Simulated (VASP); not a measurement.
OSZICAR of a VASP run on BaS$_{3}$ (sg113):

File OSZICAR:
```
       N       E                     dE             d eps       ncg     rms          rms(c)
DAV:   1     0.246868500242E+03    0.24687E+03   -0.22266E+04   594   0.124E+03
DAV:   2    -0.100032316202E+03   -0.34690E+03   -0.34272E+03   868   0.248E+02
DAV:   3    -0.123912061915E+03   -0.23880E+02   -0.23800E+02   771   0.699E+01
DAV:   4    -0.124461836665E+03   -0.54977E+00   -0.54910E+00   916   0.111E+01
DAV:   5    -0.124470485788E+03   -0.86491E-02   -0.86456E-02   787   0.127E+00    0.209E+01
DAV:   6    -0.117202118089E+03    0.72684E+01   -0.33442E+00   748   0.926E+00    0.154E+01
DAV:   7    -0.104341365758E+03    0.12861E+02   -0.61279E+00   763   0.124E+01    0.328E+00
DAV:   8    -0.110683993573E+03   -0.63426E+01   -0.41177E+00   674   0.123E+01    0.186E+00
DAV:   9    -0.111021339823E+03   -0.33735E+00   -0.37649E-01   739   0.360E+00    0.176E+00
DAV:  10    -0.110988924712E+03    0.32415E-01   -0.62301E-02   673   0.166E+00    0.978E-01
DAV:  11    -0.110966841974E+03    0.22083E-01   -0.10196E-01   638   0.217E+00    0.303E-01
DAV:  12    -0.111046261474E+03   -0.79419E-01   -0.34890E-02   631   0.126E+00    0.138E-01
DAV:  13    -0.111047459703E+03   -0.11982E-02   -0.21044E-03   827   0.291E-01    0.133E-01
DAV:  14    -0.111045834079E+03    0.16256E-02   -0.14467E-03   666   0.315E-01    0.101E-01
DAV:  15    -0.111047916770E+03   -0.20827E-02   -0.12745E-03   727   0.229E-01    0.413E-02
DAV:  16    -0.111048069710E+03   -0.15294E-03   -0.10768E-04   656   0.848E-02    0.386E-02
DAV:  17    -0.111048105277E+03   -0.35567E-04   -0.77004E-05   747   0.530E-02    0.155E-02
DAV:  18    -0.111048110423E+03   -0.51457E-05   -0.11311E-05   755   0.206E-02    0.159E-02
DAV:  19    -0.111048113594E+03   -0.31715E-05   -0.97845E-07   411   0.763E-03    0.693E-03
DAV:  20    -0.111048118479E+03   -0.48850E-05   -0.49377E-06   624   0.166E-02    0.256E-03
DAV:  21    -0.111048119128E+03   -0.64903E-06   -0.34377E-07   342   0.379E-03
   1 F= -.11104812E+03 E0= -.11104812E+03  d E =-.111048E+03
```

Which electronic solver shows in the log?

It is blocked Davidson (ALGO = Normal, or the opening steps of other solvers). The INCAR had ALGO = Normal.

Can the final energy be trusted as converged?

Self-consistency was reached. It stopped with EDIFF = 1E-6, NELM = 100, NSW = 60 and EDIFFG = -0.02 after 1 ionic step (r2SCAN meta-GGA, plane waves, VASP's PBE PAW potentials (set 64)).

The compound is BaS3 in the sg113 structure. It was relaxed first. The start is the result of an earlier pass.
